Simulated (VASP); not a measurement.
**In2GaP3 (an interface model): single point with PBEsol+D3(BJ)**

In2GaP3 (an interface model):

```
Ga In P
1.0
     2.71924   -2.71924    0.00000
     0.00000    0.00000    5.43849
    -8.92690   -8.92690    0.00000
Ga In P
2 4 6
Cartesian
  -6.2178 -6.2395 5.4197
  -6.1972 -8.9609 2.7674
  -8.9036 -8.9178 5.3308
  -0.3901 -5.7400 0.0076
  -3.2864 -5.9724 2.7743
  -0.2015 -2.8634 2.7212
  -1.9622 -7.3570 1.3933
  -7.5674 -7.5915 1.3236
  1.1444 -4.2776 1.3819
  -1.6916 -4.4441 4.0622
  -4.8361 -7.4917 4.0758
  -7.5412 -10.3003 4.1057
```

```
Program             : VASP 6.6.1
Task                : single point
Functional          : PBEsol
Dispersion          : D3(BJ)
Potentials or basis : VASP PAW PBE potentials, release 64 (Ga_d, In_d, P)
Cutoff              : 520 eV
k mesh              : 4 × 3 × 1
Occupations         : fermi-dirac, width 0.05 eV
Spin                : no spin polarisation
```

* Largest force: 2.762 eV/Å
* Dispersion energy per atom: -0.313 eV

Forces on the atoms (eV/Å):
```
Ga   0.237  0.941  0.326
Ga   0.246  0.410 -0.714
In  -0.807 -1.314  2.061
In   0.481 -1.107  1.759
In  -0.024  0.126  1.250
In   0.418 -0.173  1.525
P   -0.233 -0.456 -2.298
P    0.982  0.910  1.807
P    0.090  0.605 -1.892
P   -0.931  0.700 -1.431
P    0.216 -0.549  0.283
P   -0.676 -0.094 -2.676
```

Levels at points of the mesh, in eV from the Fermi level:
```tsv
k point	band 50	band 51	band 52	band 53	band 54	band 55	band 56	band 57	band 58	band 59
(0.00, 0.00, 0.00)	0.11	0.30	0.55	0.75	0.76	1.84	2.01	2.87	3.57	3.66
(0.50, 0.00, 0.00)	-1.68	-1.67	-1.60	-0.88	-0.65	2.51	3.00	3.06	3.20	3.24
```

It took 4.2 min on 1 thread of Intel(R) Xeon(R) Platinum 8488C (Sapphire Rapids), with other jobs on the host, peak memory 0.37 GiB.

Caveat: the k points lie up to 0.50 Å⁻¹ apart, too coarse for converged energies and pressures of a metal; the cell carries a net charge on a neutralising background, which shifts energy and pressure; the cell is charged against a uniform background, so pressure and absolute levels hang on convention; three body term missing; the PAW data sets were made with another functional, which shifts forces and pressure a little; spin-orbit coupling is left out, which moves the levels of the heavy elements.
